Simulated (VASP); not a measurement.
Input:

```xyz
2
Lattice="0.0000 3.0817 3.0817 3.0817 0.0000 3.0817 3.0817 3.0817 0.0000" Properties=species:S:1:pos:R:3 pbc="T T T"
Pb     0.0000     0.0000     0.0000
Se     3.0817     3.0817     3.0817
```

The numbers are results of revTPSS meta-GGA, VASP's PBE PAW potentials (set 64) (plane waves; VASP 6.6.1), not measurements. Settings: 520 eV cut-off, 8×8×8 Γ-centred mesh, tetrahedra with Blöchl corrections, potentials Pb_d Se.

The job: PbSe (rock salt), 2 atoms, revTPSS, static run, 520 eV, 8×8×8 Γ-centred mesh, then bands along high-symmetry lines (six segments of 10 k-points each). Roughly how much core time does it take on a busy server core?

About 90 core-seconds (one run on a shared machine, a rough figure). The self-consistent part had 29 irreducible k-points, 14 bands, up to 1604 plane waves and 25 electronic steps.

The compound is PbSe in the rock salt structure. It was relaxed first.
